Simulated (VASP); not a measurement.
# InBi (P6_3/mmc) in VASP: notebook

InBi is run at these levels: LDA; tasks: single point, relaxation of cell and atoms.

Everything below comes from runs of VASP 6.6.1. Logs are shortened: lines on timing, memory, paths and dates and some standing lists are left out, and cuts for length are marked.

### 1 The cell of the first run

Symmetry: P6_3/mmc, No. 194, hexagonal system. The conventional cell has a = 5.130 Å, b = 5.130 Å, c = 6.145 Å, α = 90.00°, β = 90.00°, γ = 120.00°. Within 3.9 Å of In (site symmetry -6m2) lie 5 Bi at 2.96 to 3.07 Å. Within 3.9 Å of Bi (site symmetry -6m2) lie 5 In at 2.96 to 3.07 Å.

### 2 Single point, LDA

INCAR

```
PREC     = Accurate       # precision mode
ENCUT    = 520            # plane-wave cutoff, eV
EDIFF    = 1E-6           # SCF threshold, eV
ISMEAR   = 1              # smearing method
SIGMA    = 0.15           # smearing width, eV
LREAL    = F              # projectors in reciprocal space
LASPH    = T              # aspherical terms in the spheres
NELM     = 80             # most SCF steps
ALGO     = Fast           # electronic algorithm
ISIF     = 2              # what is computed and relaxed
LWAVE    = F              # write WAVECAR
LCHARG   = F              # write CHGCAR
NBANDS   = 36             # bands
```

KPOINTS

```
Automatic mesh
0
Gamma
  10 10 6
```

POSCAR

```
InBi
1.0
    5.1301852764     -0.0000029980      0.0000000000
   -2.5650900419      4.4428722745      0.0000000000
    0.0000000000      0.0000000000      6.1452766574
In Bi
2 2
Direct
    0.3333333333      0.6666666667      0.2500000000
    0.6666666667      0.3333333333      0.7500000000
    0.6666666667      0.3333333333      0.2500000000
    0.3333333333      0.6666666667      0.7500000000
```

Potentials or basis: VASP PAW LDA potentials, release 64 (In_d, Bi_d).

Started as:

```console
$ cat potpaw_LDA.64/In_d/POTCAR potpaw_LDA.64/Bi_d/POTCAR > POTCAR
$ mpirun -np 1 vasp_std > vasp.out
```

OUTCAR:

```text
PREC = Accurate
   ENCUT = 520
   EDIFF = 1E-6
   ISMEAR = 1
   LREAL = F
   LASPH = T
   NELM = 80
   ISIF = 2

 ion  position               nearest neighbor table
   1  0.333  0.667  0.250-   3 2.96   3 2.96   3 2.96   4 3.07   4 3.07
   2  0.667  0.333  0.750-   4 2.96   4 2.96   4 2.96   3 3.07   3 3.07
   3  0.667  0.333  0.250-   1 2.96   1 2.96   1 2.96   2 3.07   2 3.07
   4  0.333  0.667  0.750-   2 2.96   2 2.96   2 2.96   1 3.07   1 3.07

  LATTYP: Found a hexagonal cell.
 ALAT       =     5.1301852764
 C/A-ratio  =     1.1978664174

  Lattice vectors:

 A1 = (   5.1301852764,  -0.0000029980,   0.0000000000)
 A2 = (  -2.5650900419,   4.4428722745,   0.0000000000)
 A3 = (   0.0000000000,   0.0000000000,   6.1452766574)

Analysis of symmetry for initial positions (statically):
=====================================================================
 Subroutine PRICEL returns:
 Original cell was already a primitive cell.

 Routine SETGRP: Setting up the symmetry group for a
 hexagonal supercell.

 Subroutine GETGRP returns: Found 24 space group operations
 (whereof 12 operations were pure point group operations)
 out of a pool of 24 trial point group operations.

The static configuration has the point symmetry D_3d.
 The point group associated with its full space group is D_6h.

Analysis of symmetry for dynamics (positions and initial velocities):
=====================================================================
 Subroutine PRICEL returns:
 Original cell was already a primitive cell.

 Routine SETGRP: Setting up the symmetry group for a
 hexagonal supercell.

 Subroutine GETGRP returns: Found 24 space group operations
 (whereof 12 operations were pure point group operations)
 out of a pool of 24 trial point group operations.

The dynamic configuration has the point symmetry D_3d.
 The point group associated with its full space group is D_6h.

 Subroutine INISYM returns: Found 24 space group operations
 (whereof 12 operations are pure point group operations),
 and found     1 'primitive' translations

----------------------------------------------------------------------------------------

                                     Primitive cell

  volume of cell :     140.0678

  direct lattice vectors                    reciprocal lattice vectors
     5.130185276 -0.000002998  0.000000000     0.194924800  0.112539734  0.000000000
    -2.565090042  4.442872274  0.000000000     0.000000132  0.225079695  0.000000000
     0.000000000  0.000000000  6.145276657     0.000000000  0.000000000  0.162726604

  length of vectors
     5.130185276  5.130185276  6.145276657     0.225079695  0.225079695  0.162726604

  position of ions in fractional coordinates (direct lattice)
     0.333333333  0.666666667  0.250000000
     0.666666667  0.333333333  0.750000000
     0.666666667  0.333333333  0.250000000
     0.333333333  0.666666667  0.750000000

  ion indices of the primitive-cell ions
   primitive index   ion index
                 1           1
                 2           2
                 3           3
                 4           4

----------------------------------------------------------------------------------------

 KPOINTS: Automatic mesh

Automatic generation of k-mesh.
 Grid dimensions read from file:
 generate k-points for:   10   10    6

 Generating k-lattice:

  Cartesian coordinates                     Fractional coordinates (reciprocal lattice)
     0.019492480  0.011253973  0.000000000     0.100000000  0.000000000  0.000000000
     0.000000013  0.022507970  0.000000000     0.000000000  0.100000000  0.000000000
     0.000000000  0.000000000  0.027121101     0.000000000  0.000000000  0.166666667

  Length of vectors
     0.022507970  0.022507970  0.027121101

  Shift w.r.t. Gamma in fractional coordinates (k-lattice)
     0.000000000  0.000000000  0.000000000

 Subroutine IBZKPT returns following result:
 ===========================================

 Found     56 irreducible k-points:

 Following reciprocal coordinates:
            Coordinates               Weight
  0.000000  0.000000  0.000000      1.000000
  0.100000  0.000000  0.000000      6.000000
  0.200000  0.000000  0.000000      6.000000
  0.300000 -0.000000  0.000000      6.000000
  0.400000 -0.000000  0.000000      6.000000
  0.500000  0.000000  0.000000      3.000000
[... 16 lines left out ...]
  0.300000  0.100000  0.166667     24.000000
  0.400000  0.100000  0.166667     24.000000
 [... further k-points ...]
   k-points           NKPTS =     56   k-points in BZ     NKDIM =     56   number of bands    NBANDS=     36
   number of dos      NEDOS =    301   number of ions     NIONS =      4
   total plane-waves  NPLWV =  76800
   dimension x,y,z NGX =    40 NGY =   40 NGZ =   48
   dimension x,y,z NGXF=    80 NGYF=   80 NGZF=   96
   ions per type =               2   2
   NGX,Y,Z   is equivalent  to a cutoff of  12.96, 12.96, 12.99 a.u.
   NGXF,Y,Z  is equivalent  to a cutoff of  25.92, 25.92, 25.97 a.u.
 SYSTEM =  unknown system
   PREC   = accura    normal or accurate (medium, high low for compatibility)
   ISTART =      0    job   : 0-new  1-cont  2-samecut
   ICHARG =      2    charge: 1-file 2-atom 10-const
   ISPIN  =      1    spin polarized calculation?
   LNONCOLLINEAR =      F non collinear calculations
   LSORBIT =      F    spin-orbit coupling
   LASPH  =      T    aspherical Exc in radial PAW
   ENCUT  =  520.0 eV  38.22 Ry    6.18 a.u.   9.54  9.54 11.43*2*pi/ulx,y,z
   NELM   =     80;   NELMIN=  2; NELMDL= -5     # of ELM steps
   EDIFF  = 0.1E-05   stopping-criterion for ELM
   LREAL  =      F    real-space projection
   EDIFFG = 0.1E-04   stopping-criterion for IOM
   NSW    =      0    number of steps for IOM
   IBRION =     -1    ionic relax: 0-MD 1-quasi-New 2-CG
   NFREE  =      0    steps in history (QN), initial steepest desc. (CG)
   ISIF   =      2    stress and relaxation
   ISYM   =      2    0-nonsym 1-usesym 2-fastsym
   POTIM  = 0.5000    time-step for ionic-motion
   TEBEG  =    0.0;   TEEND  =   0.0 temperature during run
   PSTRESS=    0.0 pullay stress
   NELECT =      56.0000    total number of electrons
   NUPDOWN=      -1.0000    fix difference up-down
   EMIN   =  10.00;   EMAX   =-10.00  energy-range for DOS
   EFERMI =   0.00;   METHOD = LEGACY
   ISMEAR =     1;   SIGMA  =   0.15  broadening in eV -4-tet -1-fermi 0-gaus
   EFERMI_NEDOS =   21; number of points for ismear=-14 and -15
   IALGO  =     68    algorithm
   IMIX   =      4    mixing-type and parameters
     AMIX     =   0.40;   BMIX     =  1.00
     AMIX_MAG =   1.60;   BMIX_MAG =  1.00
  volume/ion in A,a.u.               =      35.02       236.31
  Fermi-wavevector in a.u.,A,eV,Ry     =   1.206030  2.279066 19.789788  1.454508
  Thomas-Fermi vector in A             =   2.341709
   LORBIT       =      0    0 simple, 1 ext, 2 COOP (PROOUT), +10 PAW based schemes
   GGA     = CA    functional components
   LHFCALC =     F    Hartree Fock is set to
   AEXX    =    0.0000 exact exchange contribution
   IVDW    =     0    specifies the selected vdW correction
   LEPSILON=     F    determine dielectric tensor
   LRPA    =     F    only Hartree local field effects (RPA)
 non-spin polarized calculation
 RMM-DIIS sequential band-by-band and
 Methfessel and Paxton  Order N= 1 SIGMA  =   0.15
  energy-cutoff  :      520.00
  volume of cell :      140.07
 maximum number of plane-waves:      3826
 NGX is ok and might be reduce to    40
   NGX = 19   NGY = 19   NGZ = 23

 number of electron      55.9999993 magnetization

 Free energy of the ion-electron system (eV)
  ---------------------------------------------------
  ext. energy  EPLUGINS =         0.00000000
  ---------------------------------------------------
  free energy    TOTEN  =       -14.88705151 eV

  energy without entropy =      -14.88768748  energy(sigma->0) =      -14.88726350

 E-fermi :   5.0038     XC(G=0):  -9.2606

 val. band max:        4.9955889752   @ k =   0.0000   0.0000   0.0000
 cond. band min:       5.0157272874   @ k =   0.1000   0.0000   0.0000
 fundamental gap:      0.0201383122
 Fermi energy:         5.0038011225

 k-point     1 :       0.0000    0.0000    0.0000
  band No.  band energies     occupation
      1     -17.4433      2.00000
      2     -17.4384      2.00000
      3     -17.4014      2.00000
      4     -17.4014      2.00000
      5     -17.3910      2.00000
      6     -17.3910      2.00000
[... 28 lines left out ...]
     35       9.6884      0.00000
     36      11.2562      0.00000

 k-point     2 :       0.1000    0.0000    0.0000
  band No.  band energies     occupation
      1     -17.4431      2.00000
      2     -17.4383      2.00000
      3     -17.4017      2.00000
      4     -17.4010      2.00000
      5     -17.3917      2.00000
      6     -17.3915      2.00000
[... 28 lines left out ...]
     35       9.9448      0.00000
     36      11.0690      0.00000

 k-point     3 :       0.2000    0.0000    0.0000
  band No.  band energies     occupation
      1     -17.4424      2.00000
      2     -17.4382      2.00000
      3     -17.4024      2.00000
      4     -17.4002      2.00000
      5     -17.3930      2.00000
      6     -17.3922      2.00000
[... 28 lines left out ...]
     35      10.6506      0.00000
     36      10.7634      0.00000
[... 742 lines left out ...]
 k-point    23 :       0.3000    0.1000    0.1667
  band No.  band energies     occupation
      1     -17.4393      2.00000
      2     -17.4369      2.00000
      3     -17.4028      2.00000
      4     -17.3977      2.00000
      5     -17.3943      2.00000
      6     -17.3930      2.00000
[... 28 lines left out ...]
     35      10.7621      0.00000
     36      11.5745      0.00000

 k-point    24 :       0.4000    0.1000    0.1667
  band No.  band energies     occupation
      1     -17.4386      2.00000
      2     -17.4370      2.00000
      3     -17.4031      2.00000
      4     -17.3965      2.00000
      5     -17.3951      2.00000
      6     -17.3931      2.00000
[... 28 lines left out ...]
     35      11.1167      0.00000
     36      11.3712      0.00000

 [... further k-points ...]

------------------------ aborting loop because EDIFF is reached ----------------------------------------

  FORCE on cell =-STRESS in cart. coord.  units (eV):
  Direction    XX          YY          ZZ          XY          YZ          ZX
  --------------------------------------------------------------------------------------
  -------------------------------------------------------------------------------------
  Total        0.0420554      0.0420554      0.0657543     -0.0000000      0.0000000      0.0000000
  in kB        0.4810542      0.4810542      0.7521368     -0.0000000      0.0000000      0.0000000
  external PRESSURE =       0.5714151 kB  Pullay stress =       0.0000000 kB

 VOLUME and BASIS-vectors are now :
 -----------------------------------------------------------------------------
  energy-cutoff  :      520.00
  volume of cell :      140.07
      direct lattice vectors                 reciprocal lattice vectors
     5.130185276 -0.000002998  0.000000000     0.194924800  0.112539734  0.000000000
    -2.565090042  4.442872274  0.000000000     0.000000132  0.225079695  0.000000000
     0.000000000  0.000000000  6.145276657     0.000000000  0.000000000  0.162726604

 POSITION                                       TOTAL-FORCE (eV/Angst)
 -----------------------------------------------------------------------------------
      0.00000      2.96191      1.53632        -0.000000      0.000000      0.000000
      2.56509      1.48096      4.60896         0.000000     -0.000000      0.000000
      2.56509      1.48096      1.53632         0.000000     -0.000000      0.000000
      0.00000      2.96191      4.60896        -0.000000      0.000000      0.000000
 -----------------------------------------------------------------------------------
    total drift:                               -0.000000      0.000000     -0.000000

  FREE ENERGIE OF THE ION-ELECTRON SYSTEM (eV)
  ---------------------------------------------------
  free  energy   TOTEN  =       -14.8870515120 eV

  energy  without entropy=      -14.8876874788  energy(sigma->0) =      -14.88726350
```

Run time: 2.4 min. Hardware: 1 thread of Intel Xeon 6975P-C (Granite Rapids), shared host; peak memory 0.36 GiB.

What came out:

```yaml
Free_energy: -14.8871 eV
Pressure: 0.1 GPa
Band_gap_on_the_k_mesh: zero (bands 28 and 29 overlap by 1.40 eV)
```

Caveat: spin-orbit coupling is left out, which moves the levels of the heavy elements.

### 3 Relaxation of cell and atoms, LDA

INCAR

```
SYSTEM = InBi
PREC = Accurate
ENCUT = 600
EDIFF = 1E-7
ISMEAR = 1
SIGMA = 0.15
LREAL = .FALSE.
LASPH = .TRUE.
NELM = 100
ALGO = Fast
ISIF = 3
LWAVE = .FALSE.
LCHARG = .FALSE.
GGA = CA
IBRION = 2
NSW = 80
EDIFFG = -0.001
```

KPOINTS

```
Automatic mesh
0
G
  10 10 6
  0 0 0
```

POSCAR

```
InBi
1.0
    5.1376839443     -0.0000030024      0.0000000000
   -2.5688393720      4.4493663135      0.0000000000
    0.0000000000      0.0000000000      6.1350755582
In Bi
2 2
Direct
    0.3333333333      0.6666666667      0.2500000000
    0.6666666667      0.3333333333      0.7500000000
    0.6666666667      0.3333333333      0.2500000000
    0.3333333333      0.6666666667      0.7500000000
```

Potentials or basis: VASP PAW LDA potentials, release 64 (In_d, Bi_d).

Started as:

```console
$ cat potpaw_LDA.64/In_d/POTCAR potpaw_LDA.64/Bi_d/POTCAR > POTCAR
$ mpirun -np 1 vasp_std > vasp.out
```

Run time: 9.2 min. Hardware: 1 thread of Intel Xeon 6975P-C (Granite Rapids), shared host; peak memory 0.42 GiB.

It converged, with:

```
Free energy                           : -14.8874 eV
Relaxed volume                        : 35.09 Å³/atom
Relaxed cell                          : a = 5.133 Å, b = 5.133 Å, c = 6.150 Å, α = 90.00°, β = 90.00°, γ = 120.00°
Space group after relaxing (to 0.1 Å) : P6_3/mmc (No. 194)
Energy gained by relaxing             : 0.1 meV/atom
Ionic steps                           : 6
Pressure after relaxing               : 0.0 GPa
Band gap on the k mesh                : zero (bands 28 and 29 overlap by 1.40 eV)
```

Step by step:
| step | energy change (eV) | largest force (eV/Å) | pressure (GPa) | volume (Å³) |
| --- | --- | --- | --- | --- |
| 1 | 0.0000 | 0.0000 | 0.05 | 140.24 |
| 2 | -0.0003 | 0.0000 | -0.03 | 140.46 |
| 3 | -0.0003 | 0.0000 | -0.02 | 140.45 |
| 4 | -0.0003 | 0.0000 | -0.02 | 140.46 |
| 5 | -0.0003 | 0.0000 | 0.00 | 140.37 |
| 6 | -0.0003 | 0.0000 | 0.00 | 140.36 |

Final structure:
```yaml
crystal:
  lattice:
    - [5.13337, 0.00000, 0.00000]
    - [-2.56668, 4.44563, 0.00000]
    - [0.00000, 0.00000, 6.15046]
  atoms:
    - { symbol: In, position: [0.33333, 0.66667, 0.25000] }
    - { symbol: In, position: [0.66667, 0.33333, 0.75000] }
    - { symbol: Bi, position: [0.66667, 0.33333, 0.25000] }
    - { symbol: Bi, position: [0.33333, 0.66667, 0.75000] }
```

Levels at points of the mesh, in eV from the Fermi level:
```tsv
k point	band 24	band 25	band 26	band 27	band 28	band 29	band 30	band 31	band 32	band 33
(0.00, 0.00, 0.00)	-3.54	-1.97	-1.97	-1.66	-0.01	0.06	0.06	2.20	2.20	4.46
(0.50, 0.00, 0.00)	-4.58	-3.02	-2.91	-1.82	-0.77	-0.60	1.90	4.57	4.74	5.28
(0.00, 0.00, 0.50)	-3.96	-1.07	-1.07	-1.07	-1.07	0.61	0.61	2.88	2.88	2.88
(0.50, 0.00, 0.50)	-6.02	-1.97	-1.97	-0.37	-0.37	1.64	1.64	2.79	2.79	5.67
```

Caveat: spin-orbit coupling is left out, which moves the levels of the heavy elements.

The gap in the log of VASP goes by the Fermi energy; the results here count the filled bands.